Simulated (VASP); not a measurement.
Method: PBE0 hybrid, VASP's PBE PAW potentials (set 64) (plane waves; VASP).

A VASP calculation is set up with these files.

POSCAR:
```
AlSb
1
    0.0000000000     3.0523891495     3.0523891495
    3.0523891495     0.0000000000     3.0523891495
    3.0523891495     3.0523891495     0.0000000000
Al Sb
1 1
Direct
  0.0000000000   0.0000000000   0.0000000000
  0.2500000000   0.2500000000   0.2500000000
```

**KPOINTS**
```
Automatic
0
G
 6 6 6
0 0 0
```

### INCAR
```
AEXX = 0.25
ALGO = Normal
EDIFF = 1E-6
ENCUT = 520
GGA = PE
HFRCUT = -1
ISIF = 2
ISMEAR = 0
ISYM = 3
LASPH = .TRUE.
LCHARG = .FALSE.
LHFCALC = .TRUE.
LMAXMIX = 4
LREAL = .FALSE.
LWAVE = .FALSE.
NELM = 60
PREC = Accurate
PRECFOCK = Fast
SIGMA = 0.05
SYSTEM = AlSb
```

POTCAR, in this order: Al Sb (PBE.64 set). Program: vasp_std. Read from the step before: WAVECAR.

Question: What will the output report for the number of irreducible k-points (NKPTS), largest plane-wave count, number of space-group operations, FFT grid (NGX, NGY, NGZ)?

Answer: 
The number of irreducible k-points (NKPTS) is 16. The largest plane-wave count comes out as 1544. The number of space-group operations is 24 and the FFT grid (NGX, NGY, NGZ) comes out as 32 × 32 × 32.

The compound is AlSb in the zinc blende structure. This cell is one point of a volume scan, at 0.94 of the reference volume. The cell's shape comes from a PBE relaxation.
